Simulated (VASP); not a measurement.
Calculation: LDA (Ceperley-Alder, Perdew-Zunger), VASP's LDA PAW potentials (set 64) (plane waves; VASP).

VASP ran on this input.

### KPOINTS
```
Regular mesh
0
Gamma
  2 2 5
0 0 0
```

File POSCAR:
```
LiI
1
    0.0000000000     9.0429450000     9.0429450000
    9.0429450000     0.0000000000     9.0429450000
    3.0143150000     3.0143150000     0.0000000000
Li I
9 9
Direct
  0.0000000000   0.0000000000   0.0000000000
  0.0000000000   0.3333330000   0.0000000000
  0.0000000000   0.6666670000   0.0000000000
  0.3333330000   0.0000000000   0.0000000000
  0.3333330000   0.3333330000   0.0000000000
  0.3333330000   0.6666670000   0.0000000000
  0.6666670000   0.0000000000   0.0000000000
  0.6666670000   0.3333330000   0.0000000000
  0.6666670000   0.6666670000   0.0000000000
  0.1666670000   0.1666670000   0.5000000000
  0.1666670000   0.5000000000   0.5000000000
  0.1666670000   0.8333330000   0.5000000000
  0.5000000000   0.1666670000   0.5000000000
  0.5000000000   0.5000000000   0.5000000000
  0.5000000000   0.8333330000   0.5000000000
  0.8333330000   0.1666670000   0.5000000000
  0.8333330000   0.5000000000   0.5000000000
  0.8333330000   0.8333330000   0.5000000000
```

**INCAR**
```
# general
SYSTEM  = LiI
PREC    = Accurate
ENCUT   = 400   # plane-wave cut-off (eV)
LREAL   = Auto   # projection in real space or not
LASPH   = .TRUE.

# electronic loop
EDIFF   = 1E-6   # SCF stop (eV)
NELM    = 100   # most electronic steps
ALGO    = Normal   # blocked Davidson
LMAXMIX = 4   # l cut-off of mixed one-centre charges

# smearing
ISMEAR  = 0
SIGMA   = 0.01

# ions
ISIF    = 2   # forces and stress, cell fixed

# output
LWAVE   = .FALSE.
LCHARG  = .FALSE.
```

POTCAR, in this order: Li_sv I (LDA.64 set). Program: vasp_std.

At this cut-off the stress carries a Pulay error, which pulls relaxed volumes low. Gaps are read on the run's mesh, which can miss a band edge. Unless said otherwise, spin-orbit coupling is left out, though it shifts the bands of the heavy elements here.

Predict the energy per atom (σ→0), pressure, band gap (on the k-mesh).

```json
{
  "energy per atom (σ→0)": "-3.281 eV/atom",
  "band gap (on the k-mesh)": "4.13 eV",
  "pressure": "-2.79 GPa"
}
```

File OSZICAR:
```
...
DAV:   7    -0.590562824831E+02    0.11547E-01   -0.32464E-01  1700   0.155E+00    0.662E-01
DAV:   8    -0.590550593885E+02    0.12231E-02   -0.69335E-02  1396   0.742E-01    0.417E-01
DAV:   9    -0.590550231349E+02    0.36254E-04   -0.22294E-03  1516   0.148E-01    0.102E-01
DAV:  10    -0.590551408522E+02   -0.11772E-03   -0.21261E-04  1532   0.548E-02    0.775E-02
DAV:  11    -0.590551357864E+02    0.50657E-05   -0.65955E-05  1452   0.282E-02    0.119E-02
DAV:  12    -0.590551364949E+02   -0.70844E-06   -0.12099E-05  1492   0.994E-03    0.840E-03
DAV:  13    -0.590551365909E+02   -0.96056E-07   -0.51562E-07   852   0.314E-03
   1 F= -.59055137E+02 E0= -.59055137E+02  d E =-.154399E-13
```

The structure comes from a computed database's LiI entry; how it stands against other phases isn't given here. The cell was not relaxed at this level. The run is one of a series of settings (here a 3×3×1 supercell of the base run's two-atom rocksalt cell, with LREAL = Auto and the 5×5×5 mesh divided and rounded up to 2×2×5), some of them coarse on purpose.
